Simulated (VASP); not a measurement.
```
CaF2
1.0
    0.00000     2.67905     2.72461
    2.73721     0.00000     2.72461
    2.73721     2.67905     0.00000
Ca F
1 2
Direct
  0.00000   0.00000   0.00000
  0.25000   0.25000   0.25000
  0.73699   0.76301   0.76301
```

The base run (VASP): PBE GGA, plane waves, VASP's PBE PAW potentials (set 64). Run with 520 eV cut-off, 6×6×6 Γ-centred mesh, Gaussian smearing of 0.050 eV, potentials Ca_sv F.

One setting is varied; ΔE counts from the most expensive setting. The base run took about 20 core-seconds. Times come from single runs on busy shared machines, so they are rough: good to a factor of about 2.

The base run's pressure lies +0.22 GPa from that at 650 eV (Pulay error).

| setting | cost over the base run | electronic steps | ΔE (meV/atom) | pressure (GPa) |
|---|---|---|---|---|
| KGAMMA = .TRUE., KSPACING = 0.6, KPOINTS file removed | within a factor of 2 | 13 | 0.0 | 4.45 |
| KGAMMA = .TRUE., KSPACING = 0.5, KPOINTS file removed | within a factor of 2 | 13 | 0.0 | 4.45 |
| base run | reference | 13 | 0.0 | 4.45 |
| KGAMMA = .TRUE., KSPACING = 0.35, KPOINTS file removed | within a factor of 2 | 13 | 0.0 | 4.45 |
| KGAMMA = .TRUE., KSPACING = 0.4, KPOINTS file removed | within a factor of 2 | 13 | 0.0 | 4.45 |
| KGAMMA = .TRUE., KSPACING = 0.16, KPOINTS file removed | about 10 times | 13 | 0.0 | 4.45 |

Left out are runs that failed, have no time on record or changed the cell.

The compound is CaF2 in the fluorite structure. The cell was not relaxed at this level, it is distorted from the ideal structure.
